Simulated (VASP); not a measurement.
Output of a VASP run:

**OSZICAR**
```
...
DAV:   1    -0.140700394674E+02   -0.13166E-02   -0.49592E-01  2304   0.343E+00    0.356E-01
DAV:   2    -0.140719096937E+02   -0.18702E-02   -0.22121E-02  2616   0.105E+00    0.223E-01
DAV:   3    -0.140718077484E+02    0.10195E-03   -0.18758E-03  3496   0.354E-01    0.118E-01
DAV:   4    -0.140717523379E+02    0.55411E-04   -0.47731E-04  3096   0.151E-01    0.102E-01
DAV:   5    -0.140717374192E+02    0.14919E-04   -0.24481E-04  2616   0.114E-01    0.193E-02
DAV:   6    -0.140717349486E+02    0.24706E-05   -0.30036E-05  2408   0.398E-02    0.131E-02
DAV:   7    -0.140717347452E+02    0.20334E-06   -0.24542E-06  3248   0.122E-02    0.778E-03
DAV:   8    -0.140717347671E+02   -0.21816E-07   -0.19925E-07  1912   0.316E-03
   3 F= -.14071735E+02 E0= -.14071571E+02  d E =-.350925E-01
       N       E                     dE             d eps       ncg     rms          rms(c)
DAV:   1    -0.140874593495E+02   -0.15725E-01   -0.68756E-01  2304   0.954E+00    0.805E-01
DAV:   2    -0.140851054239E+02    0.23539E-02   -0.15590E-01  2600   0.299E+00    0.774E-01
DAV:   3    -0.140779225363E+02    0.71829E-02   -0.65231E-02  3024   0.196E+00    0.280E-01
DAV:   4    -0.140763573706E+02    0.15652E-02   -0.70732E-03  2856   0.615E-01    0.106E-01
DAV:   5    -0.140763202169E+02    0.37154E-04   -0.48270E-04  2616   0.189E-01    0.438E-02
DAV:   6    -0.140763174871E+02    0.27298E-05   -0.62061E-05  3056   0.685E-02    0.168E-02
DAV:   7    -0.140763177031E+02   -0.21599E-06   -0.12505E-05  2712   0.308E-02    0.671E-03
DAV:   8    -0.140763178613E+02   -0.15819E-06   -0.23761E-06  2624   0.123E-02    0.334E-03
DAV:   9    -0.140763178851E+02   -0.23775E-07   -0.23672E-07  2216   0.460E-03
   4 F= -.14076318E+02 E0= -.14076254E+02  d E =-.458312E-02
       N       E                     dE             d eps       ncg     rms          rms(c)
DAV:   1    -0.140962312241E+02   -0.19913E-01   -0.11333E+00  2304   0.123E+01    0.102E+00
DAV:   2    -0.140913043719E+02    0.49269E-02   -0.24181E-01  2552   0.371E+00    0.946E-01
DAV:   3    -0.140807598216E+02    0.10545E-01   -0.98358E-02  3000   0.241E+00    0.356E-01
DAV:   4    -0.140782416056E+02    0.25182E-02   -0.11313E-02  2856   0.758E-01    0.131E-01
DAV:   5    -0.140781787908E+02    0.62815E-04   -0.79408E-04  2608   0.241E-01    0.572E-02
DAV:   6    -0.140781740570E+02    0.47338E-05   -0.10373E-04  3008   0.884E-02    0.218E-02
DAV:   7    -0.140781743643E+02   -0.30722E-06   -0.19996E-05  2688   0.394E-02    0.934E-03
DAV:   8    -0.140781746674E+02   -0.30314E-06   -0.39039E-06  2616   0.159E-02    0.404E-03
DAV:   9    -0.140781746947E+02   -0.27338E-07   -0.40008E-07  2760   0.589E-03
   5 F= -.14078175E+02 E0= -.14078155E+02  d E =-.643993E-02
       N       E                     dE             d eps       ncg     rms          rms(c)
DAV:   1    -0.140785045700E+02   -0.32990E-03   -0.18147E-02  2304   0.155E+00    0.132E-01
DAV:   2    -0.140784199701E+02    0.84600E-04   -0.39406E-03  2592   0.480E-01    0.119E-01
DAV:   3    -0.140782535758E+02    0.16639E-03   -0.15203E-03  2992   0.303E-01    0.447E-02
DAV:   4    -0.140782127655E+02    0.40810E-04   -0.18125E-04  2856   0.953E-02    0.168E-02
DAV:   5    -0.140782118123E+02    0.95314E-06   -0.12730E-05  2608   0.296E-02    0.653E-03
DAV:   6    -0.140782118252E+02   -0.12845E-07   -0.16273E-06  3080   0.110E-02    0.247E-03
DAV:   7    -0.140782118078E+02    0.17319E-07   -0.36455E-07  2432   0.517E-03
   6 F= -.14078212E+02 E0= -.14078196E+02  d E =-.647704E-02
```

**OUTCAR**
```
------------------------ aborting loop because EDIFF is reached ----------------------------------------
  FORCE on cell =-STRESS in cart. coord.  units (eV):
  Direction    XX          YY          ZZ          XY          YZ          ZX
  --------------------------------------------------------------------------------------
  Total        0.9869913      0.9869916      0.9927546      0.0000000     -0.0000000     -0.0000000
  in kB       29.2660623     29.2660714     29.4369562      0.0000000     -0.0000000     -0.0000000
  external PRESSURE =      29.3230300 kB  Pullay stress =       0.0000000 kB
  volume of cell :       54.03
      direct lattice vectors                 reciprocal lattice vectors
     1.685854793 -2.919986613  0.000000000     0.296585449 -0.171233662 -0.000000000
     1.685854793  2.919986613 -0.000000000     0.296585449  0.171233662  0.000000000
     0.000000000 -0.000000000  5.488183044     0.000000000  0.000000000  0.182209666
  FREE ENERGIE OF THE ION-ELECTRON SYSTEM (eV)
  ---------------------------------------------------
  free  energy   TOTEN  =       -14.0782118078 eV

  energy  without entropy=      -14.0781641052  energy(sigma->0) =      -14.07819591

 reached required accuracy - stopping structural energy minimisation
```
(Selected blocks of OUTCAR.)

### POSCAR
```
TiS2
1
    1.6713438675    -2.8948528608     0.0000000000
    1.6713438675     2.8948528608     0.0000000000
    0.0000000000     0.0000000000     5.5838958159
Ti S
1 2
Direct
  0.0000000000   0.0000000000   0.0000000000
  0.3333330000   0.6666670000   0.2496430472
  0.6666670000   0.3333330000   0.7503569528
```

Q: Reconstruct the remaining input files.

A: Several could match; the one computed here: the input of the run itself, optB88-vdW, plane waves, VASP's PBE PAW potentials (set 64).

### INCAR
```
SYSTEM = TiS2
PREC = Accurate; ENCUT = 520; LREAL = .False.
LASPH = .True.
EDIFF = 1E-7; NELM = 100; ALGO = Normal
LMAXMIX = 4
ISMEAR = 1; SIGMA = 0.1
GGA = BO; LUSE_VDW = .True.; AGGAC = 0.0
PARAM1 = 0.1833333333; PARAM2 = 0.22
IBRION = 2; NSW = 30; ISIF = 4
EDIFFG = -0.01
LWAVE = .False.; LCHARG = .False.
```

### KPOINTS
```
kpoints
0
gamma
 10 10 6
0 0 0
```

POTCAR, in this order: Ti_sv S (PBE.64 set). Program: vasp_std.

The compound is TiS2 in the 1T layered structure. This cell is one point of a volume scan, at 0.94 of the reference volume. Symmetry was kept, so distortions that lower it aren't found.
